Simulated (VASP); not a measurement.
Input:

```
CELL_PARAMETERS angstrom
      4.28255     0.00000     0.00000
      0.00000     6.05644     0.00000
      0.00000     0.00000    32.27131
ATOMIC_POSITIONS crystal
  Al 0.50000 0.25210 0.26729
  Al 0.00000 0.25225 0.33411
  Al 0.00000 0.74775 0.33411
  Al 0.50000 0.74790 0.26729
  Al 0.50000 0.24608 0.40097
  Al 0.00000 0.25070 0.46701
  Al 0.00000 0.74930 0.46701
  Al 0.50000 0.75392 0.40097
  Al 0.50000 0.24930 0.53299
  Al 0.00000 0.25392 0.59903
  Al 0.00000 0.74608 0.59903
  Al 0.50000 0.75070 0.53299
  Al 0.50000 0.24775 0.66589
  Al 0.00000 0.24790 0.73271
  Al 0.00000 0.75210 0.73271
  Al 0.50000 0.75225 0.66589
  Au 0.00000 0.00000 0.26881
  Au 0.50000 0.50000 0.33493
  Au 0.00000 0.00000 0.40018
  Au 0.50000 0.50000 0.46668
  Au 0.00000 0.00000 0.53332
  Au 0.50000 0.50000 0.59982
  Au 0.00000 0.00000 0.66507
  Au 0.50000 0.50000 0.73119
```

The numbers are results of PBE GGA, VASP's PBE PAW potentials (set 64) (plane waves; VASP), not measurements. Settings: PREC = Normal, LREAL = Auto, 400 eV cut-off, 7×5×1 Γ-centred mesh, first-order Methfessel-Paxton smearing of 0.10 eV, potentials Al Au.

Unless said otherwise, spin-orbit coupling is left out, though it shifts the bands of the heavy elements here.

### Question
What does the run give for the energy per atom (σ→0), band gap (on the k-mesh) with the smallest direct gap where there is one?

### Answer

```
Property                                                     Value
------------------------  ----------------------------------------
band gap (on the k-mesh)  none (metal, semimetal or under 0.01 eV)
energy per atom (σ→0)                               -3.857 eV/atom
```

The cell is a thin slab with vacuum, built from AuAl2 (fluorite): (110) face.
